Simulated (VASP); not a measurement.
# Vacuum and the quasiparticle gap of a sheet of InP

How does the G0W0 gap of a single sheet of InP depend on the vacuum between its repeats?

Main program and level: VASP 6.6.1; PBE; plane waves and PAW (In_d, P), in the first sound run; inputs show where later runs differ.

This is a report of a sequence of runs, with most program output left out.

**1. Starting point**

The cell holds 2 atoms: 1 In and 1 P. Cell: a = 3.998 Å, b = 3.998 Å, c = 8.000 Å, α = 90.0°, β = 90.0°, γ = 120.0°. Vacuum lies along c.

Coordinates:

```xyz
2
Lattice="3.9978 0.0000 0.0000 -1.9989 3.4622 0.0000 0.0000 0.0000 8.0000" Properties=species:S:1:pos:R:3
In    0.0000    2.3081    3.8000
P     1.9989    1.1541    4.2000
```

**2. Relaxation**

The atoms are relaxed first inside the given cell, which is kept (ISIF = 2), since band edges depend on the positions.

INCAR

```
SYSTEM = InP
PREC = Accurate
ENCUT = 400
EDIFF = 1E-06
NELM = 100
ISMEAR = 0
SIGMA = 0.05
LREAL = .FALSE.
ALGO = Normal
GGA = PE
NBANDS = 15
LWAVE = .FALSE.
LCHARG = .FALSE.
KPAR = 4
IBRION = 2
NSW = 60
ISIF = 2
EDIFFG = -0.01
```

POSCAR

```
InP
1.0
    3.9977842103      0.0000000000      0.0000000000
   -1.9988921052      3.4621826850      0.0000000000
    0.0000000000      0.0000000000      8.0000000000
In P
1 1
Direct
    0.3333333333      0.6666666667      0.4750000000
    0.6666666667      0.3333333333      0.5250000000
```

KPOINTS

```
Automatic mesh
0
Gamma
6 6 1
0 0 0
```

PAW data sets: In_d and P (PBE family, release 64).

Command:

```console
$ mpirun -np 8 vasp_std
```

It took 16 s on 8 MPI ranks of AMD EPYC 7R43, shared host; peak memory 1.3 GiB.

The run keeps the 6 symmetry operations of its start, so it cannot find a distortion of lower symmetry.

The steps of the relaxation:

```csv
step,energy less that of the first step (eV),largest force (eV/Å)
1,0.0000,0.5370
2,-0.0275,0.5193
3,-0.0951,0.3120
4,-0.0503,0.7126
5,-0.1140,0.0761
6,-0.1150,0.0074
```

The atoms that moved most (Å):

```csv
atom,dx,dy,dz,length
In1,0.000,0.000,-0.165,0.165
P2,0.000,0.000,0.165,0.165
```

Final coordinates:

```xyz
2
Lattice="3.9978 0.0000 0.0000 -1.9989 3.4622 0.0000 0.0000 0.0000 8.0000" Properties=species:S:1:pos:R:3
In    0.0000    2.3081    3.6353
P     1.9989    1.1541    4.3647
```

Numbers from this step:

| Item | Value |
| --- | --- |
| free energy (TOTEN) | -7.348 eV |
| Fermi energy | 0.0506 eV |

At PBE, with these data sets, the largest force is down to 0.0074 eV/Å. The lattice constant was typed and isn't relaxed: the sheet is compressed, by 3.8 N/m.

**3. Ground state**

This step: PBE; plane waves and PAW (In_d_GW, P_GW) (VASP 6.6.1).

The orbitals come from a self-consistent PBE run with a tight EDIFF and a narrow smearing. KPOINTS_OPT adds the bands along a path, which shows whether the mesh holds the band edges.

INCAR

```
SYSTEM = InP
PREC = Accurate
ENCUT = 300
EDIFF = 1E-08
NELM = 100
ISMEAR = 0
SIGMA = 0.01
LREAL = .FALSE.
ALGO = Normal
GGA = PE
NBANDS = 15
LORBIT = 11
LWAVE = .TRUE.
LCHARG = .FALSE.
KPAR = 8
```

POSCAR

```
InP
1.0
    3.9977842103      0.0000000000      0.0000000000
   -1.9988921052      3.4621826850      0.0000000000
    0.0000000000      0.0000000000      8.0000000000
In P
1 1
Direct
    0.3333333333      0.6666666667      0.4544083064
    0.6666666667      0.3333333333      0.5455916936
```

KPOINTS

```
Automatic mesh
0
Gamma
9 9 1
0 0 0
```

KPOINTS_OPT

```
Line mode
12
Line-mode
Reciprocal
  0.00000000   0.00000000   0.00000000 GAMMA
  0.50000000   0.00000000   0.00000000 M

  0.50000000   0.00000000   0.00000000 M
  0.33333333   0.33333333   0.00000000 K

  0.33333333   0.33333333   0.00000000 K
  0.00000000   0.00000000   0.00000000 GAMMA

  0.00000000   0.00000000   0.00000000 GAMMA
  0.00000000   0.00000000   0.50000000 A

  0.00000000   0.00000000   0.50000000 A
  0.50000000   0.00000000   0.50000000 L

  0.50000000   0.00000000   0.50000000 L
  0.33333333   0.33333333   0.50000000 H

  0.33333333   0.33333333   0.50000000 H
  0.00000000   0.00000000   0.50000000 A

  0.50000000   0.00000000   0.50000000 L
  0.50000000   0.00000000   0.00000000 M

  0.33333333   0.33333333   0.00000000 K
  0.33333333   0.33333333   0.50000000 H
```

Potentials, in the order of the species: In_d_GW and P_GW (PBE family, release 64).

Command:

```console
$ mpirun -np 8 vasp_std
```

The job ended after 19 s (8 MPI ranks; peak memory 1.2 GiB; 2.4 min of CPU time).

Numbers from this step:

```yaml
free_energy_toten: -7.304 eV
fermi_energy: -0.7227 eV
least_gap_on_mesh_and_path: 1.487 eV
least_direct_gap_on_mesh_and_path: 1.547 eV
```

The highest empty bands on the path are converged less tightly, to about 0.1 eV. Electronic bands along the path, in eV, zero at the valence-band top; v1 is the highest filled band, c1 the lowest empty one:

```csv
point,v4,v3,v2,v1,c1,c2,c3,c4
Γ,-10.71,-2.82,0.00,0.00,1.55,3.04,5.22,5.22
0.45 of the way,-10.19,-3.19,-1.81,-0.76,2.17,3.53,4.90,6.26
M,-9.05,-5.53,-1.49,-0.97,1.52,2.97,5.50,6.26
0.55 of the way,-8.89,-5.46,-2.61,-0.71,1.60,4.46,5.59,6.14
K,-8.72,-5.45,-3.22,-0.53,1.59,4.79,6.23,6.35
0.45 of the way,-9.74,-4.03,-1.76,-1.49,2.22,4.48,4.90,5.68
Γ,-10.71,-2.82,0.00,0.00,1.55,3.04,5.22,5.22
0.45 of the way,-10.71,-2.83,0.00,0.00,1.63,3.10,5.13,5.23
A,-10.71,-2.84,0.00,0.00,1.74,3.24,4.61,5.23
0.55 of the way,-9.97,-3.70,-1.76,-0.96,2.28,3.38,5.35,5.76
L,-9.05,-5.53,-1.49,-0.98,1.49,2.97,5.76,7.31
0.55 of the way,-8.89,-5.46,-2.61,-0.72,1.57,4.47,5.47,6.66
H,-8.72,-5.45,-3.22,-0.54,1.56,4.66,6.34,6.67
0.55 of the way,-10.02,-3.48,-1.74,-1.28,2.39,4.47,4.79,5.51
A,-10.71,-2.84,0.00,0.00,1.74,3.24,4.61,5.23
jump to L,-9.05,-5.53,-1.49,-0.98,1.49,2.97,5.76,7.31
0.55 of the way,-9.05,-5.53,-1.49,-0.97,1.50,2.97,5.60,6.54
M,-9.05,-5.53,-1.49,-0.97,1.52,2.97,5.50,6.26
jump to K,-8.72,-5.45,-3.22,-0.53,1.59,4.79,6.23,6.35
0.45 of the way,-8.72,-5.45,-3.22,-0.53,1.58,4.73,6.35,6.38
H,-8.72,-5.45,-3.22,-0.54,1.56,4.66,6.34,6.67
```

The cell has a gap of 1.49 eV on mesh and path; the in-plane stress times the cell height is +3.7 N/m (compression positive), so the typed lattice constant isn't this level's equilibrium. Spin-orbit coupling is left out, which can shift or reorder these edges.

**4. Empty bands, box 8 Å**

ALGO = Exact makes the empty bands from the converged ground state in one step. LOPTICS writes the k-derivatives of the orbitals (WAVEDER), which give the long-wavelength limit of the screening.

INCAR

```
SYSTEM = InP
PREC = Accurate
ENCUT = 300
ISMEAR = 0
SIGMA = 0.01
LREAL = .FALSE.
GGA = PE
NBANDS = 216
ALGO = Exact
NELM = 1
LWAVE = .TRUE.
LCHARG = .FALSE.
LOPTICS = .TRUE.
NEDOS = 1000
CSHIFT = 0.1
```

POSCAR is that of step 3.

KPOINTS is that of step 3.

Command:

```console
$ mpirun -np 8 vasp_std
```

The job ended after 17 s (8 MPI ranks; peak memory 1.4 GiB).

The gap is read on the k-mesh alone, so it is an upper bound where the band edges lie off the mesh.

Numbers from this step:

- gap on the k-mesh: 1.547 eV
- least direct gap on the k-mesh: 1.547 eV

WAVECAR now holds 216 bands for 18 electrons.

**5. G0W0, box 8 Å, bands in the sums 216**

This step: G0W0 on PBE; plane waves and PAW (In_d_GW, P_GW) (VASP 6.6.1).

G0W0 keeps orbitals and screening fixed and shifts each of the lowest NBANDSGW levels once.

INCAR

```
SYSTEM = InP
PREC = Accurate
ENCUT = 300
ISMEAR = 0
SIGMA = 0.01
LREAL = .FALSE.
GGA = PE
NBANDS = 216
ALGO = EVGW0
NELMGW = 1
ENCUTGW = 90
NOMEGA = 48
PRECFOCK = Fast
NBANDSGW = 24
LWAVE = .FALSE.
LCHARG = .FALSE.
```

POSCAR is that of step 4.

KPOINTS is that of step 4.

Command:

```console
$ mpirun -np 8 vasp_std
```

It took 2.8 min on 8 MPI ranks; peak memory 2 GiB.

Numbers from this step:

- quasiparticle gap on the mesh: 2.413 eV
- smallest direct quasiparticle gap on the mesh: 2.413 eV
- gap of the starting orbitals on the mesh: 1.547 eV

GW takes the gap from 1.547 to 2.413 eV. The mesh misses a band edge: at the starting level the path gave a gap 0.06 eV smaller. The sheet keeps a typed, unrelaxed lattice constant, and the Coulomb interaction between its repeats isn't cut. Spin-orbit coupling is left out. The value holds for 216 bands, ENCUTGW = 90 eV and this mesh, and isn't shown to be converged in them.

**6. Ground state with more vacuum, box 9.5 Å, height 9.5**

This step: PBE; plane waves and PAW (In_d_GW, P_GW) (VASP 6.6.1).

The cell is made 9.5 Å high around the same sheet, and the chain is run again; the band count grows with the volume, so that the sums reach the same energy.

INCAR

```
SYSTEM = InP
PREC = Accurate
ENCUT = 300
EDIFF = 1E-08
NELM = 100
ISMEAR = 0
SIGMA = 0.01
LREAL = .FALSE.
ALGO = Normal
GGA = PE
NBANDS = 15
LORBIT = 11
LWAVE = .TRUE.
LCHARG = .FALSE.
KPAR = 8
```

POSCAR

```
InP
1.0
    3.9977842103      0.0000000000      0.0000000000
   -1.9988921052      3.4621826850      0.0000000000
    0.0000000000      0.0000000000      9.5000000000
In P
1 1
Direct
    0.3333333333      0.6666666667      0.4616069949
    0.6666666667      0.3333333333      0.5383930051
```

KPOINTS is that of step 5.

Command:

```console
$ mpirun -np 8 vasp_std
```

Elapsed: 7.4 s, on 8 MPI ranks; peak memory 1.4 GiB.

This step gave:

| Item | Value |
| --- | --- |
| free energy (TOTEN) | -7.314 eV |
| Fermi energy | -1.333 eV |
| gap on the k-mesh | 1.552 eV |
| least direct gap on the k-mesh | 1.62 eV |

**7. Empty bands, box 9.5 Å, height 9.5**

The empty bands are made again, for the run that follows.

INCAR

```
SYSTEM = InP
PREC = Accurate
ENCUT = 300
ISMEAR = 0
SIGMA = 0.01
LREAL = .FALSE.
GGA = PE
NBANDS = 256
ALGO = Exact
NELM = 1
LWAVE = .TRUE.
LCHARG = .FALSE.
LOPTICS = .TRUE.
NEDOS = 1000
CSHIFT = 0.1
```

POSCAR is that of step 6.

KPOINTS is that of step 6.

Command:

```console
$ mpirun -np 8 vasp_std
```

Run time: 24 s. Hardware: 8 MPI ranks; peak memory 1.6 GiB.

WAVECAR now holds 256 bands for 18 electrons.

**8. G0W0, box 9.5 Å, bands in the sums 256, height 9.5**

This step: G0W0 on PBE; plane waves and PAW (In_d_GW, P_GW) (VASP 6.6.1).

G0W0 in the taller cell, at the same response cutoff, frequencies and mesh.

INCAR

```
SYSTEM = InP
PREC = Accurate
ENCUT = 300
ISMEAR = 0
SIGMA = 0.01
LREAL = .FALSE.
GGA = PE
NBANDS = 256
ALGO = EVGW0
NELMGW = 1
ENCUTGW = 90
NOMEGA = 48
PRECFOCK = Fast
NBANDSGW = 24
LWAVE = .FALSE.
LCHARG = .FALSE.
```

POSCAR is that of step 7.

KPOINTS is that of step 7.

Command:

```console
$ mpirun -np 8 vasp_std
```

Wall time 4.7 min (8 MPI ranks); peak memory 2.5 GiB; 37 min of CPU time.

The gap is now 2.460 eV, +47 meV against the lowest cell. Of the change against the lowest cell, +5 meV is already in the starting gap. The sheet keeps a typed, unrelaxed lattice constant, and the Coulomb interaction between its repeats isn't cut. Spin-orbit coupling is left out.

**9. Ground state with more vacuum, box 11 Å, height 11**

This step: PBE; plane waves and PAW (In_d_GW, P_GW) (VASP 6.6.1).

The cell is made 11 Å high around the same sheet, and the chain is run again; the band count grows with the volume, so that the sums reach the same energy.

INCAR

```
SYSTEM = InP
PREC = Accurate
ENCUT = 300
EDIFF = 1E-08
NELM = 100
ISMEAR = 0
SIGMA = 0.01
LREAL = .FALSE.
ALGO = Normal
GGA = PE
NBANDS = 15
LORBIT = 11
LWAVE = .TRUE.
LCHARG = .FALSE.
KPAR = 8
```

POSCAR

```
InP
1.0
    3.9977842103      0.0000000000      0.0000000000
   -1.9988921052      3.4621826850      0.0000000000
    0.0000000000      0.0000000000     11.0000000000
In P
1 1
Direct
    0.3333333333      0.6666666667      0.4668424047
    0.6666666667      0.3333333333      0.5331575953
```

KPOINTS is that of step 8.

Command:

```console
$ mpirun -np 8 vasp_std
```

Elapsed: 12 s, on 8 MPI ranks; peak memory 1.4 GiB.

**10. Empty bands, box 11 Å, height 11**

INCAR

```
SYSTEM = InP
PREC = Accurate
ENCUT = 300
ISMEAR = 0
SIGMA = 0.01
LREAL = .FALSE.
GGA = PE
NBANDS = 296
ALGO = Exact
NELM = 1
LWAVE = .TRUE.
LCHARG = .FALSE.
LOPTICS = .TRUE.
NEDOS = 1000
CSHIFT = 0.1
```

POSCAR is that of step 9.

KPOINTS is that of step 9.

Command:

```console
$ mpirun -np 8 vasp_std
```

The job ended after 54 s (8 MPI ranks; peak memory 2 GiB; 7 min of CPU time).

WAVECAR now holds 296 bands for 18 electrons.

**11. G0W0, box 11 Å, bands in the sums 296, height 11**

This step: G0W0 on PBE; plane waves and PAW (In_d_GW, P_GW) (VASP 6.6.1).

INCAR

```
SYSTEM = InP
PREC = Accurate
ENCUT = 300
ISMEAR = 0
SIGMA = 0.01
LREAL = .FALSE.
GGA = PE
NBANDS = 296
ALGO = EVGW0
NELMGW = 1
ENCUTGW = 90
NOMEGA = 48
PRECFOCK = Fast
NBANDSGW = 24
LWAVE = .FALSE.
LCHARG = .FALSE.
```

POSCAR is that of step 10.

KPOINTS is that of step 10.

Command:

```console
$ mpirun -np 8 vasp_std
```

Elapsed: 7.3 min, on 8 MPI ranks; peak memory 2.9 GiB; 58 min of CPU time.

The gap is now 2.493 eV, +80 meV against the lowest cell. Of the change against the lowest cell, -2 meV is already in the starting gap. The sheet keeps a typed, unrelaxed lattice constant, and the Coulomb interaction between its repeats isn't cut. Spin-orbit coupling is left out.

**12. Ground state with more vacuum, box 15 Å, height 15**

This step: PBE; plane waves and PAW (In_d_GW, P_GW) (VASP 6.6.1).

The cell is made 15 Å high around the same sheet, and the chain is run again; the band count grows with the volume, so that the sums reach the same energy.

INCAR

```
SYSTEM = InP
PREC = Accurate
ENCUT = 300
EDIFF = 1E-08
NELM = 100
ISMEAR = 0
SIGMA = 0.01
LREAL = .FALSE.
ALGO = Normal
GGA = PE
NBANDS = 15
LORBIT = 11
LWAVE = .TRUE.
LCHARG = .FALSE.
KPAR = 8
```

POSCAR

```
InP
1.0
    3.9977842103      0.0000000000      0.0000000000
   -1.9988921052      3.4621826850      0.0000000000
    0.0000000000      0.0000000000     15.0000000000
In P
1 1
Direct
    0.3333333333      0.6666666667      0.4756844301
    0.6666666667      0.3333333333      0.5243155699
```

KPOINTS is that of step 11.

Command:

```console
$ mpirun -np 8 vasp_std
```

Wall time 16 s (8 MPI ranks); peak memory 1.6 GiB; 2.1 min of CPU time.

**13. Empty bands, box 15 Å, height 15**

INCAR

```
SYSTEM = InP
PREC = Accurate
ENCUT = 300
ISMEAR = 0
SIGMA = 0.01
LREAL = .FALSE.
GGA = PE
NBANDS = 408
ALGO = Exact
NELM = 1
LWAVE = .TRUE.
LCHARG = .FALSE.
LOPTICS = .TRUE.
NEDOS = 1000
CSHIFT = 0.1
```

POSCAR is that of step 12.

KPOINTS is that of step 12.

Command:

```console
$ mpirun -np 8 vasp_std
```

The job ended after 1.9 min (8 MPI ranks; peak memory 2.8 GiB; 15 min of CPU time).

WAVECAR now holds 408 bands for 18 electrons.

**14. G0W0, box 15 Å, bands in the sums 408, height 15**

This step: G0W0 on PBE; plane waves and PAW (In_d_GW, P_GW) (VASP 6.6.1).

INCAR

```
SYSTEM = InP
PREC = Accurate
ENCUT = 300
ISMEAR = 0
SIGMA = 0.01
LREAL = .FALSE.
GGA = PE
NBANDS = 408
ALGO = EVGW0
NELMGW = 1
ENCUTGW = 90
NOMEGA = 48
PRECFOCK = Fast
NBANDSGW = 24
LWAVE = .FALSE.
LCHARG = .FALSE.
```

POSCAR is that of step 13.

KPOINTS is that of step 13.

Command:

```console
$ mpirun -np 8 vasp_std
```

Run time: 9.2 min. Hardware: 8 MPI ranks; peak memory 4.3 GiB.

The gap is now 2.567 eV, +153 meV against the lowest cell. Of the change against the lowest cell, -11 meV is already in the starting gap. The sheet keeps a typed, unrelaxed lattice constant, and the Coulomb interaction between its repeats isn't cut. Spin-orbit coupling is left out.

**15. Ground state with more vacuum, box 20 Å, height 20**

This step: PBE; plane waves and PAW (In_d_GW, P_GW) (VASP 6.6.1).

The cell is made 20 Å high around the same sheet, and the chain is run again; the band count grows with the volume, so that the sums reach the same energy.

INCAR

```
SYSTEM = InP
PREC = Accurate
ENCUT = 300
EDIFF = 1E-08
NELM = 100
ISMEAR = 0
SIGMA = 0.01
LREAL = .FALSE.
ALGO = Normal
GGA = PE
NBANDS = 15
LORBIT = 11
LWAVE = .TRUE.
LCHARG = .FALSE.
KPAR = 8
```

POSCAR

```
InP
1.0
    3.9977842103      0.0000000000      0.0000000000
   -1.9988921052      3.4621826850      0.0000000000
    0.0000000000      0.0000000000     20.0000000000
In P
1 1
Direct
    0.3333333333      0.6666666667      0.4817633226
    0.6666666667      0.3333333333      0.5182366774
```

KPOINTS is that of step 14.

Command:

```console
$ mpirun -np 8 vasp_std
```

Run time: 17 s. Hardware: 8 MPI ranks; peak memory 2.2 GiB; 2.1 min of CPU time.

**16. Empty bands, box 20 Å, height 20**

INCAR

```
SYSTEM = InP
PREC = Accurate
ENCUT = 300
ISMEAR = 0
SIGMA = 0.01
LREAL = .FALSE.
GGA = PE
NBANDS = 544
ALGO = Exact
NELM = 1
LWAVE = .TRUE.
LCHARG = .FALSE.
LOPTICS = .TRUE.
NEDOS = 1000
CSHIFT = 0.1
```

POSCAR is that of step 15.

KPOINTS is that of step 15.

Command:

```console
$ mpirun -np 8 vasp_std
```

It took 3.5 min on 8 MPI ranks; peak memory 4.6 GiB; 28 min of CPU time.

WAVECAR now holds 544 bands for 18 electrons.

**17. G0W0, box 20 Å, bands in the sums 544, height 20**

This step: G0W0 on PBE; plane waves and PAW (In_d_GW, P_GW) (VASP 6.6.1).

INCAR

```
SYSTEM = InP
PREC = Accurate
ENCUT = 300
ISMEAR = 0
SIGMA = 0.01
LREAL = .FALSE.
GGA = PE
NBANDS = 544
ALGO = EVGW0
NELMGW = 1
ENCUTGW = 90
NOMEGA = 48
PRECFOCK = Fast
NBANDSGW = 24
LWAVE = .FALSE.
LCHARG = .FALSE.
```

POSCAR is that of step 16.

KPOINTS is that of step 16.

Command:

```console
$ mpirun -np 8 vasp_std
```

Wall time 16 min (8 MPI ranks); peak memory 6.7 GiB; 2.1 h of CPU time.

The gap is now 2.639 eV, +226 meV against the lowest cell. Of the change against the lowest cell, -16 meV is already in the starting gap. The sheet keeps a typed, unrelaxed lattice constant, and the Coulomb interaction between its repeats isn't cut. Spin-orbit coupling is left out.

**18. Summary**

This step: GW series: G0W0 on PBE; plane waves and PAW (VASP 6.6.1).

No new run; the numbers come from the runs before.

Gaps by cell height:

```csv
cell height (Å),bands,Kohn-Sham gap at PBE (eV),quasiparticle gap (eV),direct quasiparticle gap (eV),cost (core minutes)
8,216,1.548,2.413,2.413,24.43
9.5,256,1.552,2.46,2.565,40.68
11,296,1.546,2.493,2.636,65.48
15,408,1.537,2.567,2.729,88.68
20,544,1.532,2.639,2.804,153.5
```

**19. Outcome**

```json
{
 "G0W0 on PBE, 216 bands, ENCUTGW 90 eV, NOMEGA 48, mesh 9×9×1": "1.547 → 2.413 eV"
}
```

G0W0 gives a quasiparticle gap of 2.413 eV on the mesh in the lowest cell, 0.87 eV over the PBE gap on the same mesh. On mesh and path the starting valence top lies at Γ and the conduction bottom at (0.5, 0), so the starting gap is indirect. The GW mesh misses an edge: at the starting level the gap along the path is 0.06 eV smaller, and with that offset the quasiparticle gap would be about 2.35 eV. From a height of 8 to 20 Å the starting gap changes by -16 meV and the G0W0 gap by +226 meV: the repeated sheets screen one another through the long-range Coulomb interaction, which isn't cut here. A line against one over the height, fitted to all points, misses them by up to 13 meV and gives 2.77 eV at infinite height. Fitted without the tallest cell, the line predicts 2.606 eV for it, against 2.639 eV computed. The in-plane mesh is fixed, and for a sheet its error grows with the height, so the extrapolated value isn't the converged gap of the free sheet. Bands, response cutoff and mesh weren't tested for convergence. In In_d_GW the d shell is in the valence without all the semicore s and p states of the same shell; those stay frozen in the core, and how far that moves the GW gap wasn't tested here. Spin-orbit coupling is left out; with In in the cell it can split or shift band edges, by an amount that depends on which atoms form them and isn't tested here. The in-plane lattice constant was typed and not relaxed; the sheet is compressed, by 3.7 N/m, and the gaps belong to that strained sheet. Not tabulated here, as repeats of values shown or as unfit to read for their mesh, reference level or band range: pressures of a box with vacuum or a charge (ground state, ground state with more vacuum, relaxation); gaps (empty bands, relaxation); eps2 curves (empty bands); eps1 curves and static values (empty bands).

[Lines on the potential files, build, host, timing and source positions are cut from VASP's logs without a mark.]

[Logs are printed without paths, hosts, clocks, repeated set-up lines and the standing remarks that a program may print on its own settings, such as how far it seeks lower states.]

[Hosts, paths, dates, database ids (printed as entryN), source tags and the programs' standing remarks are cut or masked in the printed files.]

[Pressures printed for these runs are not shown converged in the cutoff: they can be off by several GPa and have the wrong sign.]

[In band tables of VASP the shares of atoms and orbitals are scaled to a sum of 1 inside the atoms' spheres.]
